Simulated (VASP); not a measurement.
The cell holds one Na (bcc) (100) slab, with vacuum along c, ions free to move until forces fall under 0.03 eV/Å, no reconstruction beyond this cell, dipole correction on.

Data:

```xyz
8
Lattice="4.1889 0.0000 0.0000 0.0000 4.1889 0.0000 0.0000 0.0000 31.5055" Properties=species:S:1:pos:R:3 pbc="T T T"
Na     2.0945     0.0000     8.4221
Na     0.0000     2.0945    10.5166
Na     2.0945     0.0000    12.6110
Na     0.0000     2.0945    14.7055
Na     2.0945     0.0000    16.8000
Na     0.0000     2.0945    18.8944
Na     2.0945     0.0000    20.9889
Na     0.0000     2.0945    23.0834
```

Computed with PBE GGA, VASP's PBE PAW potentials (set 64) (plane waves; VASP). Run with 400 eV cut-off, 7×7×1 Γ-centred mesh, first-order Methfessel-Paxton smearing of 0.10 eV, potentials Na_pv.

Slab and bulk use different k-meshes, so the surface energy is good to a few per cent at best.

| Quantity | Result |
|---|---|
| surface energy | 0.25 J/m^2 |
| work function | 2.59 eV |
| band gap (on the k-mesh) | none (metal, semimetal or under 0.01 eV) |

The cell is a thin slab with vacuum, built from Na (bcc): (100) face.
